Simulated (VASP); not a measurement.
Calculation: PBE GGA, VASP's PBE PAW potentials (set 64) (plane waves; VASP).

A VASP calculation is set up with these files.

INCAR:
```
ISMEAR  =  -1   ! Fermi-Dirac
EDIFF  =  1E-6   ! SCF stop (eV)
PREC  =  Accurate
LWAVE  =  .False.
NELM  =  100   ! most electronic steps
SIGMA  =  0.136
LMAXMIX  =  4   ! l cut-off of mixed one-centre charges
GGA  =  PE   ! PBE
ISIF  =  2   ! forces and stress, cell fixed
LCHARG  =  .False.
ALGO  =  Normal
SYSTEM  =  TiAl
LREAL  =  .False.   ! projection in real space or not
LASPH  =  .True.
ENCUT  =  300
```

**KPOINTS**
```
Automatic mesh
0
Gamma
8 8 6
0.5 0.5 0.5
```

### POSCAR
```
TiAl
7.9319580
  0.3456049566   0.0000000000   0.0000000000
  0.0000000000   0.3456049566   0.0000000000
  0.0000000000   0.0000000000   0.5000000000
Ti Al
1 1
Cart
  0.1728024783   0.1728024783   0.2500000000
  0.0000000000   0.0000000000   0.0000000000
```

POTCAR, in this order: Ti_sv Al (PBE.64 set). Program: vasp_std.

The resulting files:

**OSZICAR**
```
       N       E                     dE             d eps       ncg     rms          rms(c)
DAV:   1     0.762550750503E+02    0.76255E+02   -0.59362E+03   666   0.987E+02
DAV:   2    -0.530985187776E+01   -0.81565E+02   -0.79462E+02   675   0.287E+02
DAV:   3    -0.133811259485E+02   -0.80713E+01   -0.79237E+01  1213   0.791E+01
DAV:   4    -0.137971146527E+02   -0.41599E+00   -0.41331E+00   821   0.157E+01
DAV:   5    -0.138110740203E+02   -0.13959E-01   -0.13951E-01   967   0.267E+00    0.104E+01
DAV:   6    -0.124629973053E+02    0.13481E+01   -0.10953E+01   828   0.369E+01    0.333E+00
DAV:   7    -0.123432235702E+02    0.11977E+00   -0.85030E-01   757   0.975E+00    0.210E+00
DAV:   8    -0.123343793090E+02    0.88443E-02   -0.10401E-01   750   0.335E+00    0.372E-01
DAV:   9    -0.123335416466E+02    0.83766E-03   -0.13694E-02   776   0.153E+00    0.224E-01
DAV:  10    -0.123335867295E+02   -0.45083E-04   -0.72723E-04   800   0.299E-01    0.648E-02
DAV:  11    -0.123335689094E+02    0.17820E-04   -0.17576E-04   791   0.163E-01    0.255E-02
DAV:  12    -0.123335689001E+02    0.92823E-08   -0.91028E-06   746   0.353E-02
   1 F= -.12333569E+02 E0= -.12284409E+02  d E =-.983203E-01
```

File OUTCAR:
```
------------------------ aborting loop because EDIFF is reached ----------------------------------------
  FORCE on cell =-STRESS in cart. coord.  units (eV):
  Direction    XX          YY          ZZ          XY          YZ          ZX
  --------------------------------------------------------------------------------------
  Total        2.1071755      2.1071755      2.1911819      0.0000000      0.0000000      0.0000000
  in kB      113.2765846    113.2765846    117.7925620      0.0000000      0.0000000      0.0000000
  external PRESSURE =     114.7819104 kB  Pullay stress =       0.0000000 kB
  volume of cell :       29.80
      direct lattice vectors                 reciprocal lattice vectors
     2.741324000  0.000000000  0.000000000     0.364787234  0.000000000  0.000000000
     0.000000000  2.741324000  0.000000000     0.000000000  0.364787234  0.000000000
     0.000000000  0.000000000  3.965979000     0.000000000  0.000000000  0.252144552
 POSITION                                       TOTAL-FORCE (eV/Angst)
 -----------------------------------------------------------------------------------
      1.37066      1.37066      1.98299         0.000000      0.000000      0.000000
      0.00000      0.00000      0.00000         0.000000      0.000000      0.000000
 -----------------------------------------------------------------------------------
    total drift:                                0.000000      0.000000      0.000000
  FREE ENERGIE OF THE ION-ELECTRON SYSTEM (eV)
  ---------------------------------------------------
  free  energy   TOTEN  =       -12.3335689001 eV

  energy  without entropy=      -12.2352486253  energy(sigma->0) =      -12.28440876
```
(Selected blocks of OUTCAR.)

At this cut-off the stress carries a Pulay error, which pulls relaxed volumes low.

The structure comes from a computed database's TiAl entry; how it stands against other phases isn't given here. The cell was scaled to below its equilibrium volume and held fixed, hence the large positive pressure. The run is one of a series of settings (GGA = PE against the base run), some of them coarse on purpose. The electron count is odd and the run is not spin-polarised, which forces a metal.
